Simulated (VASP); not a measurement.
Computed with HSE06 screened hybrid, VASP's PBE PAW potentials (set 64) (plane waves; VASP 6.6.1).

VASP input:

**POSCAR**
```
LiH
1
    0.0000000000     1.9792940000     1.9792940000
    1.9792940000     0.0000000000     1.9792940000
    1.9792940000     1.9792940000     0.0000000000
Li H
1 1
Direct
  0.0000000000   0.0000000000   0.0000000000
  0.5000000000   0.5000000000   0.5000000000
```

INCAR:
```
SYSTEM = LiH
PREC = Accurate; ENCUT = 400; LREAL = .FALSE.
LASPH = .TRUE.; ISYM = 3
EDIFF = 1E-6; NELM = 100; ALGO = Normal
ISMEAR = 0; SIGMA = 0.01
GGA = PE; LHFCALC = .TRUE.; AEXX = 0.25
HFSCREEN = 0.2; PRECFOCK = Fast
ISIF = 2
LWAVE = .FALSE.; LCHARG = .FALSE.
```

File KPOINTS:
```
K-points
0
gamma
11 11 11
0 0 0
```

POTCAR, in this order: Li_sv H (PBE.64 set). Program: vasp_std.

Output

### OUTCAR
```
 ion  position               nearest neighbor table
   1  0.000  0.000  0.000-
   2  0.500  0.500  0.500-
  LATTYP: Found a face centered cubic cell.
 ALAT       =     3.9585880000
 Subroutine PRICEL returns:
 Original cell was already a primitive cell.
 Subroutine GETGRP returns: Found 48 space group operations
The static configuration has the point symmetry O_h .
The dynamic configuration has the point symmetry O_h .
 Subroutine INISYM returns: Found 48 space group operations
 Subroutine IBZKPT returns following result:
 Found     56 irreducible k-points:

 Following reciprocal coordinates:
            Coordinates               Weight
  0.000000  0.000000  0.000000      1.000000
  0.090909  0.000000  0.000000      8.000000
  0.181818  0.000000  0.000000      8.000000
  0.272727  0.000000  0.000000      8.000000
  0.363636  0.000000  0.000000      8.000000
  0.454545  0.000000  0.000000      8.000000
  0.090909  0.090909  0.000000      6.000000
  0.181818  0.090909  0.000000     24.000000
  0.272727  0.090909  0.000000     24.000000
  0.363636  0.090909  0.000000     24.000000
  0.454545  0.090909  0.000000     24.000000
 -0.454545  0.090909  0.000000     24.000000
 -0.363636  0.090909  0.000000     24.000000
 -0.272727  0.090909  0.000000     24.000000
 -0.181818  0.090909  0.000000     24.000000
 -0.090909  0.090909  0.000000     12.000000
  0.181818  0.181818  0.000000      6.000000
  0.272727  0.181818  0.000000     24.000000
  0.363636  0.181818  0.000000     24.000000
  0.454545  0.181818  0.000000     24.000000
 -0.454545  0.181818  0.000000     24.000000
 -0.363636  0.181818  0.000000     24.000000
 -0.272727  0.181818  0.000000     24.000000
 -0.181818  0.181818  0.000000     12.000000
...
```

File OSZICAR:
```
       N       E                     dE             d eps       ncg     rms          rms(c)
DAV:   1    -0.270297503512E+01   -0.27030E+01   -0.13451E+03   696   0.507E+02
DAV:   2    -0.687757734199E+01   -0.41746E+01   -0.40125E+01   954   0.616E+01
DAV:   3    -0.692929765154E+01   -0.51720E-01   -0.51720E-01   786   0.643E+00
DAV:   4    -0.692987626990E+01   -0.57862E-03   -0.57862E-03   930   0.588E-01
DAV:   5    -0.719540680571E+01   -0.26553E+00   -0.20015E-01   672   0.294E+00    0.319E+00
DAV:   6    -0.691058686884E+01    0.28482E+00   -0.19096E-01   696   0.215E+00    0.164E+00
DAV:   7    -0.684382238291E+01    0.66764E-01   -0.13465E-01   840   0.182E+00    0.747E-01
DAV:   8    -0.683395942501E+01    0.98630E-02   -0.39190E-02   762   0.101E+00    0.350E-01
DAV:   9    -0.683311779738E+01    0.84163E-03   -0.95785E-03   888   0.500E-01    0.185E-01
DAV:  10    -0.683322522906E+01   -0.10743E-03   -0.16068E-03   918   0.205E-01    0.113E-01
DAV:  11    -0.683332753714E+01   -0.10231E-03   -0.27172E-04   894   0.895E-02    0.721E-02
DAV:  12    -0.683337836197E+01   -0.50825E-04   -0.46139E-05   990   0.409E-02    0.463E-02
DAV:  13    -0.683340087592E+01   -0.22514E-04   -0.95313E-06   912   0.215E-02    0.295E-02
DAV:  14    -0.683341051681E+01   -0.96409E-05   -0.27740E-06   954   0.128E-02    0.186E-02
DAV:  15    -0.683341465202E+01   -0.41352E-05   -0.98358E-07   786   0.804E-03    0.117E-02
DAV:  16    -0.683341637240E+01   -0.17204E-05   -0.37374E-07   504   0.518E-03    0.736E-03
DAV:  17    -0.683341708705E+01   -0.71465E-06   -0.17388E-07   408   0.368E-03
   1 F= -.68334171E+01 E0= -.68334171E+01  d E =-.669582E-22
```

File OUTCAR:
```
------------------------ aborting loop because EDIFF is reached ----------------------------------------
  FORCE on cell =-STRESS in cart. coord.  units (eV):
  Direction    XX          YY          ZZ          XY          YZ          ZX
  --------------------------------------------------------------------------------------
  Total       -0.2482356     -0.2482356     -0.2482356      0.0000000      0.0000000      0.0000000
  in kB      -25.6456553    -25.6456553    -25.6456553      0.0000000      0.0000000      0.0000000
  external PRESSURE =     -25.6456553 kB  Pullay stress =       0.0000000 kB
  volume of cell :       15.51
      direct lattice vectors                 reciprocal lattice vectors
     0.000000000  1.979294000  1.979294000    -0.252615326  0.252615326  0.252615326
     1.979294000  0.000000000  1.979294000     0.252615326 -0.252615326  0.252615326
     1.979294000  1.979294000  0.000000000     0.252615326  0.252615326 -0.252615326
  FREE ENERGIE OF THE ION-ELECTRON SYSTEM (eV)
  ---------------------------------------------------
  free  energy   TOTEN  =        -6.8334170871 eV

  energy  without entropy=       -6.8334170871  energy(sigma->0) =       -6.83341709

  exchange ACFDT corr.  =         0.00000000  see jH, gK, PRB 81, 115126
```
(Selected blocks of OUTCAR.)

At this cut-off the stress carries a Pulay error, which pulls relaxed volumes low.

The structure comes from a computed database's LiH entry; how it stands against other phases isn't given here. The cell was not relaxed at this level.
